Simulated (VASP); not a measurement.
All values below come from PBE GGA, VASP's PBE PAW potentials (set 64) (plane waves; VASP).

Input for VASP

**INCAR**
```
SYSTEM = Te2Pt
PREC = Accurate
ENCUT = 300
EDIFF = 1E-6
NELM = 100
ALGO = Normal
LREAL = .FALSE.
LASPH = .TRUE.
ISMEAR = -1
SIGMA = 0.1
GGA = PE
LMAXMIX = 6
LWAVE = .FALSE.
LCHARG = .FALSE.
ISIF = 2
```

### POSCAR
```
Te2Pt
1
    3.9332940000     0.0000000000     0.0000000000
   -1.9666470000     3.4063330000     0.0000000000
    0.0000000000     0.0000000000    17.2632730000
Pt Te
1 2
Direct
  0.0000000000   0.0000000000   0.5000000000
  0.3333330000   0.6666670000   0.5945150000
  0.6666670000   0.3333330000   0.4054850000
```

File KPOINTS:
```
Automatic mesh
0
Gamma
8 8 1
0 0 0
```

POTCAR, in this order: Pt Te (PBE.64 set). Program: vasp_std.

The cell holds a wide vacuum, so values per volume refer to the whole cell. Unless said otherwise, spin-orbit coupling is left out, though it shifts the bands of the heavy elements here.

Task: Predict the energy per atom (σ→0), band gap (on the k-mesh).

Result: 
```json
{
  "energy per atom (σ→0)": "-4.371 eV/atom",
  "band gap (on the k-mesh)": "none (metal, semimetal or under 0.01 eV)"
}
```

**OSZICAR**
```
...
DAV:  15    -0.131336358780E+02   -0.25045E-04   -0.13573E-05   349   0.157E-02    0.816E-03
DAV:  16    -0.131336448231E+02   -0.89451E-05   -0.29982E-06   314   0.896E-03    0.415E-03
DAV:  17    -0.131336699317E+02   -0.25109E-04   -0.21902E-06   291   0.943E-03    0.446E-03
DAV:  18    -0.131336824203E+02   -0.12489E-04   -0.28954E-07   297   0.316E-03    0.225E-03
DAV:  19    -0.131336888238E+02   -0.64035E-05   -0.17954E-07   290   0.227E-03    0.735E-04
DAV:  20    -0.131336907950E+02   -0.19712E-05   -0.80739E-08   297   0.153E-03    0.353E-04
DAV:  21    -0.131336910939E+02   -0.29886E-06   -0.11575E-08   311   0.453E-04
   1 F= -.13133691E+02 E0= -.13112092E+02  d E =-.431988E-01
```

The cell is a single PtTe2 sheet with vacuum, in a generated geometry that was not relaxed: the in-plane lattice is scaled by 0.98 at fixed layer thickness, and the Pt–Te bonds are 2.80 Å. The missing gap belongs to this geometry and needn't hold for the relaxed monolayer.
